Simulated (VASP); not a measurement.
SiTe2, 3 atoms in the cell. The cell holds a slab with vacuum, 3 atoms: a = 3.517 Å, b = 3.517 Å, c = 32.000 Å, α = 90.00°, β = 90.00°, γ = 120.00°. The cell was built by a generator and needn't be a form met in nature.

```yaml
Program: VASP 6.6.1
Task: single point
Functional: PBE
Dispersion: D3(BJ)
Potentials_or_basis: VASP PAW PBE potentials, release 64 (Si, Te)
Cutoff: 520 eV
k_mesh: 15 × 15 × 1
Occupations: gaussian, width 0.1 eV
Spin: no spin polarisation
Dipole_correction: yes
Further_INCAR_settings: ALGO = Fast; EDIFF = 1e-06; NBANDS = 15
```

Potentials or basis: VASP PAW PBE potentials, release 64 (Si, Te).

The run is started by

```sh
$ cat potpaw_PBE.64/Si/POTCAR potpaw_PBE.64/Te/POTCAR > POTCAR
$ mpirun -np 1 vasp_std > vasp.out
```

Hardware: 1 thread of Intel(R) Xeon(R) 6975P-C (Granite Rapids), on a shared host.

Q: Estimate the wall time of this run.

A: It took 2.3 min on 1 thread of Intel(R) Xeon(R) 6975P-C (Granite Rapids), with other jobs on the host, peak memory 0.52 GiB. Counts: scf iterations 22, k points 27.
